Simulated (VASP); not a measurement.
Calculation: PBE GGA, VASP's PBE PAW potentials (set 64) (plane waves; VASP 6.6.1).

VASP ran on this input.

**POSCAR**
```
Al16N
1
    5.7074358814     0.0000000000     0.0000000000
    2.8537174425     4.9427846712     0.0000000000
    0.0000000000     0.0000000000    20.9409509635
Al N
16 1
Direct
  0.0000000000   0.0000000000   0.3330980000
  0.5000000000   0.0000000000   0.3330980000
  0.0000000000   0.5000000000   0.3330980000
  0.5000000000   0.5000000000   0.3330980000
  0.1666670000   0.1666670000   0.4443660000
  0.6666670000   0.1666670000   0.4443660000
  0.1666670000   0.6666670000   0.4443660000
  0.6666670000   0.6666670000   0.4443660000
 -0.1666670000   0.3333330000   0.5556340000
  0.3333330000   0.3333330000   0.5556340000
 -0.1666670000   0.8333330000   0.5556340000
  0.3333330000   0.8333330000   0.5556340000
  0.0000000000   0.0000000000   0.6669020000
  0.5000000000   0.0000000000   0.6669020000
  0.0000000000   0.5000000000   0.6669020000
  0.5000000000   0.5000000000   0.6669020000
  0.2500000000   0.0000000000   0.7354250000
```

### KPOINTS
```
Automatic mesh
0
Gamma
5 5 1
0 0 0
```

INCAR:
```
! general
SYSTEM = Al16N
PREC   = Normal
ENCUT  = 400
LREAL  = .False.   ! projection in real space or not
LASPH  = .True.   ! aspherical one-centre terms

! electronic loop
EDIFF  = 1E-5   ! SCF stop (eV)
NELM   = 100
NELMIN = 4
ALGO   = Normal   ! blocked Davidson

! smearing
ISMEAR = 1   ! Methfessel-Paxton
SIGMA  = 0.1

! functional
GGA    = PE   ! PBE

! ions
IBRION = 2   ! conjugate gradients
NSW    = 50   ! most ionic steps
ISIF   = 2   ! forces and stress, cell fixed
EDIFFG = -0.03   ! ionic stop

! output
LWAVE  = .True.
LCHARG = .False.

! other
LDIPOL = .True.
IDIPOL = 3
DIPOL  = 0.5 0.5 0.5
```

POTCAR, in this order: Al N (PBE.64 set). Program: vasp_std.

Output of the run:

### OSZICAR
```
...
DAV:   6    -0.666265350474E+02   -0.19917E-05   -0.14214E-05   393   0.207E-02
  24 F= -.66626535E+02 E0= -.66626688E+02  d E =-.541809E-02
       N       E                     dE             d eps       ncg     rms          rms(c)
DAV:   1    -0.666283855334E+02   -0.18525E-02   -0.19894E-01   633   0.226E+00    0.135E-01
DAV:   2    -0.666295766926E+02   -0.11912E-02   -0.12386E-02   777   0.536E-01    0.109E-01
DAV:   3    -0.666292488965E+02    0.32780E-03   -0.59970E-03   786   0.384E-01    0.658E-02
DAV:   4    -0.666289119902E+02    0.33691E-03   -0.19061E-03   738   0.200E-01    0.429E-02
DAV:   5    -0.666289244061E+02   -0.12416E-04   -0.26727E-04   811   0.772E-02    0.313E-02
DAV:   6    -0.666289250643E+02   -0.65814E-06   -0.25863E-05   521   0.259E-02
  25 F= -.66628925E+02 E0= -.66629130E+02  d E =-.780811E-02
       N       E                     dE             d eps       ncg     rms          rms(c)
DAV:   1    -0.666302684760E+02   -0.13441E-02   -0.32164E-01   630   0.300E+00    0.118E-01
DAV:   2    -0.666313270281E+02   -0.10586E-02   -0.12900E-02   724   0.470E-01    0.863E-02
DAV:   3    -0.666312604435E+02    0.66585E-04   -0.11254E-03   760   0.154E-01    0.616E-02
DAV:   4    -0.666312519548E+02    0.84887E-05   -0.10126E-03   762   0.155E-01    0.525E-02
DAV:   5    -0.666311385919E+02    0.11336E-03   -0.35441E-04   811   0.105E-01    0.306E-02
DAV:   6    -0.666311363774E+02    0.22145E-05   -0.22097E-04   729   0.675E-02    0.168E-02
DAV:   7    -0.666311356027E+02    0.77469E-06   -0.48929E-05   640   0.306E-02
  26 F= -.66631136E+02 E0= -.66631360E+02  d E =-.221054E-02
       N       E                     dE             d eps       ncg     rms          rms(c)
DAV:   1    -0.666311452499E+02   -0.88725E-05   -0.44652E-03   648   0.354E-01    0.178E-02
DAV:   2    -0.666311612873E+02   -0.16037E-04   -0.18538E-04   716   0.567E-02    0.118E-02
DAV:   3    -0.666311625593E+02   -0.12720E-05   -0.25372E-05   536   0.240E-02    0.861E-03
DAV:   4    -0.666311610134E+02    0.15460E-05   -0.21805E-05   482   0.237E-02
  27 F= -.66631161E+02 E0= -.66631387E+02  d E =-.223595E-02
       N       E                     dE             d eps       ncg     rms          rms(c)
DAV:   1    -0.666327091108E+02   -0.15466E-02   -0.85967E-02   630   0.147E+00    0.752E-02
DAV:   2    -0.666329396467E+02   -0.23054E-03   -0.39232E-03   756   0.274E-01    0.484E-02
DAV:   3    -0.666329502428E+02   -0.10596E-04   -0.37984E-04   811   0.107E-01    0.371E-02
DAV:   4    -0.666329192487E+02    0.30994E-04   -0.42580E-04   765   0.101E-01    0.301E-02
DAV:   5    -0.666328976646E+02    0.21584E-04   -0.14546E-04   761   0.595E-02    0.113E-02
DAV:   6    -0.666329008657E+02   -0.32011E-05   -0.40403E-05   670   0.290E-02
  28 F= -.66632901E+02 E0= -.66633159E+02  d E =-.173985E-02
       N       E                     dE             d eps       ncg     rms          rms(c)
DAV:   1    -0.666329382693E+02   -0.40605E-04   -0.28182E-03   642   0.266E-01    0.145E-02
DAV:   2    -0.666329474815E+02   -0.92122E-05   -0.14541E-04   748   0.526E-02    0.106E-02
DAV:   3    -0.666329464614E+02    0.10201E-05   -0.46979E-06   384   0.146E-02    0.763E-03
DAV:   4    -0.666329499857E+02   -0.35243E-05   -0.19331E-05   512   0.217E-02
  29 F= -.66632950E+02 E0= -.66633210E+02  d E =-.178897E-02
       N       E                     dE             d eps       ncg     rms          rms(c)
DAV:   1    -0.666331996238E+02   -0.25316E-03   -0.10896E-01   630   0.177E+00    0.682E-02
DAV:   2    -0.666336059760E+02   -0.40635E-03   -0.49063E-03   724   0.277E-01    0.585E-02
DAV:   3    -0.666335491768E+02    0.56799E-04   -0.18747E-04   900   0.744E-02    0.378E-02
DAV:   4    -0.666335470061E+02    0.21707E-05   -0.12982E-04   769   0.554E-02    0.238E-02
DAV:   5    -0.666335373313E+02    0.96748E-05   -0.11721E-04   562   0.534E-02    0.175E-02
DAV:   6    -0.666335266435E+02    0.10688E-04   -0.66920E-05   728   0.403E-02    0.362E-03
DAV:   7    -0.666335279694E+02   -0.13259E-05   -0.14148E-05   440   0.168E-02
  30 F= -.66633528E+02 E0= -.66633794E+02  d E =-.577984E-03
       N       E                     dE             d eps       ncg     rms          rms(c)
DAV:   1    -0.666335308093E+02   -0.41658E-05   -0.71531E-04   642   0.144E-01    0.540E-03
DAV:   2    -0.666335334250E+02   -0.26157E-05   -0.33176E-05   547   0.243E-02    0.630E-03
DAV:   3    -0.666335329890E+02    0.43601E-06   -0.26918E-06   345   0.100E-02    0.473E-03
DAV:   4    -0.666335329281E+02    0.60851E-07   -0.22595E-06   333   0.736E-03
  31 F= -.66633533E+02 E0= -.66633799E+02  d E =-.582942E-03
       N       E                     dE             d eps       ncg     rms          rms(c)
DAV:   1    -0.666339932762E+02   -0.46029E-03   -0.43973E-02   630   0.113E+00    0.467E-02
DAV:   2    -0.666340961920E+02   -0.10292E-03   -0.14008E-03   756   0.164E-01    0.250E-02
DAV:   3    -0.666341160018E+02   -0.19810E-04   -0.24535E-04   701   0.823E-02    0.205E-02
DAV:   4    -0.666340813334E+02    0.34668E-04   -0.17348E-04   599   0.650E-02    0.141E-02
DAV:   5    -0.666340793265E+02    0.20069E-05   -0.35978E-05   611   0.309E-02
  32 F= -.66634079E+02 E0= -.66634323E+02  d E =-.546398E-03
       N       E                     dE             d eps       ncg     rms          rms(c)
DAV:   1    -0.666341924548E+02   -0.11112E-03   -0.64707E-02   630   0.137E+00    0.554E-02
DAV:   2    -0.666343422452E+02   -0.14979E-03   -0.20151E-03   756   0.198E-01    0.311E-02
DAV:   3    -0.666343722812E+02   -0.30036E-04   -0.37929E-04   760   0.102E-01    0.258E-02
DAV:   4    -0.666343211413E+02    0.51140E-04   -0.26171E-04   685   0.800E-02    0.186E-02
DAV:   5    -0.666343188214E+02    0.23200E-05   -0.56577E-05   742   0.377E-02
  33 F= -.66634319E+02 E0= -.66634530E+02  d E =-.785893E-03
       N       E                     dE             d eps       ncg     rms          rms(c)
DAV:   1    -0.666345981519E+02   -0.27701E-03   -0.18564E-02   630   0.708E-01    0.394E-02
DAV:   2    -0.666346708938E+02   -0.72742E-04   -0.97530E-04   788   0.143E-01    0.392E-02
DAV:   3    -0.666346527670E+02    0.18127E-04   -0.66469E-05   833   0.530E-02    0.268E-02
DAV:   4    -0.666346875541E+02   -0.34787E-04   -0.24951E-04   735   0.676E-02    0.206E-02
DAV:   5    -0.666346533196E+02    0.34235E-04   -0.13398E-04   583   0.564E-02    0.107E-02
DAV:   6    -0.666346535442E+02   -0.22467E-06   -0.11325E-05   442   0.204E-02
  34 F= -.66634654E+02 E0= -.66634853E+02  d E =-.334723E-03
       N       E                     dE             d eps       ncg     rms          rms(c)
DAV:   1    -0.666346555103E+02   -0.21907E-05   -0.66536E-05   648   0.424E-02    0.418E-03
DAV:   2    -0.666346558529E+02   -0.34259E-06   -0.33949E-06   351   0.107E-02    0.259E-03
DAV:   3    -0.666346564073E+02   -0.55445E-06   -0.39866E-06   348   0.104E-02    0.226E-03
DAV:   4    -0.666346561221E+02    0.28519E-06   -0.14583E-06   333   0.654E-03
  35 F= -.66634656E+02 E0= -.66634856E+02  d E =-.337301E-03
       N       E                     dE             d eps       ncg     rms          rms(c)
DAV:   1    -0.666347729080E+02   -0.11650E-03   -0.97794E-02   630   0.168E+00    0.626E-02
DAV:   2    -0.666350195908E+02   -0.24668E-03   -0.31460E-03   702   0.221E-01    0.320E-02
DAV:   3    -0.666350160652E+02    0.35257E-05   -0.15909E-04   772   0.708E-02    0.238E-02
DAV:   4    -0.666350024254E+02    0.13640E-04   -0.18926E-04   735   0.669E-02    0.183E-02
DAV:   5    -0.666349885292E+02    0.13896E-04   -0.75329E-05   715   0.438E-02    0.605E-03
DAV:   6    -0.666349902295E+02   -0.17003E-05   -0.20714E-05   471   0.200E-02
  36 F= -.66634990E+02 E0= -.66635178E+02  d E =-.334107E-03
```

**OUTCAR**
```
------------------------ aborting loop because EDIFF is reached ----------------------------------------
  FORCE on cell =-STRESS in cart. coord.  units (eV):
  Direction    XX          YY          ZZ          XY          YZ          ZX
  --------------------------------------------------------------------------------------
  Total       -3.6672335     -3.8105878     -0.5559987      0.0000004      0.3136693     -0.0000000
  in kB       -9.9458068    -10.3345940     -1.5079094      0.0000010      0.8506942     -0.0000001
  external PRESSURE =      -7.2627701 kB  Pullay stress =       0.0000000 kB
  volume of cell :      590.76
      direct lattice vectors                 reciprocal lattice vectors
     5.707435881  0.000000000  0.000000000     0.175210028 -0.101157535  0.000000000
     2.853717442  4.942784671  0.000000000     0.000000000  0.202315105  0.000000000
     0.000000000  0.000000000 20.940950964     0.000000000  0.000000000  0.047753323
 POSITION                                       TOTAL-FORCE (eV/Angst)
 -----------------------------------------------------------------------------------
      2.86443      4.92790      6.96125        -0.002101     -0.006240      0.003362
      5.69672      4.92790      6.96125         0.002101     -0.006240      0.003362
      1.42686      2.43772      6.96873         0.000000     -0.006222     -0.005273
      4.28058      2.45277      6.99476         0.000000     -0.008002      0.011816
      1.42686      0.78591      9.26475         0.000000     -0.008998      0.003942
      4.28058      0.78381      9.34016         0.000000     -0.009645      0.001422
      2.84911      3.25995      9.34634         0.004937     -0.002188     -0.004880
      5.71205      3.25995      9.34634        -0.004937     -0.002188     -0.004880
      5.72426      1.58542     11.62578        -0.001763      0.003911     -0.006868
      2.83689      1.58542     11.62578         0.001763      0.003911     -0.006868
      7.13429      4.06912     11.71403         0.000000     -0.000123     -0.017246
      4.28057      4.08207     11.62728         0.000000     -0.004474      0.015275
      2.79177      4.83039     14.17186        -0.012443      0.000878     -0.006561
      5.76938      4.83039     14.17186         0.012443      0.000878     -0.006561
      1.42686      2.46405     14.16455        -0.000000      0.026960     -0.000262
      4.28058      2.39769     13.81275        -0.000000      0.007535      0.005641
      1.42686      0.74739     14.83066        -0.000000      0.010247      0.014576
 -----------------------------------------------------------------------------------
    total drift:                                0.000155     -0.002301     -0.000267
  FREE ENERGIE OF THE ION-ELECTRON SYSTEM (eV)
  ---------------------------------------------------
  free  energy   TOTEN  =       -66.6349902295 eV

  energy  without entropy=      -66.6355538821  energy(sigma->0) =      -66.63517811

 reached required accuracy - stopping structural energy minimisation
```
(Selected blocks of OUTCAR.)

### CONTCAR
```
Al16N
   1.00000000000000
     5.7074358814000004    0.0000000000000000    0.0000000000000000
     2.8537174424999998    4.9427846712000001    0.0000000000000000
     0.0000000000000000    0.0000000000000000   20.9409509635000006
  Al              N
    16     1
Direct
     0.0033829961534996    0.9969879335061957    0.3324226419955263
     0.4996290703403045    0.9969879335061957    0.3324226419955263
     0.0034065031548095    0.4931869936903810    0.3327801614029342
     0.5018837541223966    0.4962324917552066    0.3340230350296149
     0.1705000972836901    0.1590008054326103    0.4424224983758438
     0.6707125264973516    0.1585759470052870    0.4460235998641610
     0.1694243981399543    0.6595371200469980    0.4463186260228905
     0.6710394818130376    0.6595371200469980    0.4463186260228905
     0.8425694652633212    0.3207553178825246    0.5551696353192611
     0.3366742168541638    0.3207553178825246    0.5551696353192611
     0.8383773446954232    0.8232443106091636    0.5593838055567468
     0.3370676207595830    0.8258637584808436    0.5552413453234620
     0.0005159239077213    0.9772613205104487    0.6767534153424788
     0.5222227555818300    0.9772613205104487    0.6767534153424788
     0.0007424819465132    0.4985150361069734    0.6764040991200513
     0.5074557121065948    0.4850885757868102    0.6596046084637033
     0.1743956513798051    0.1512086972403896    0.7082132095031678
```

Only the atoms were relaxed. The cell was held fixed, so stress remains at the end.

The cell is a thin slab with vacuum, built from Al (fcc): (111) face, N adsorbed.
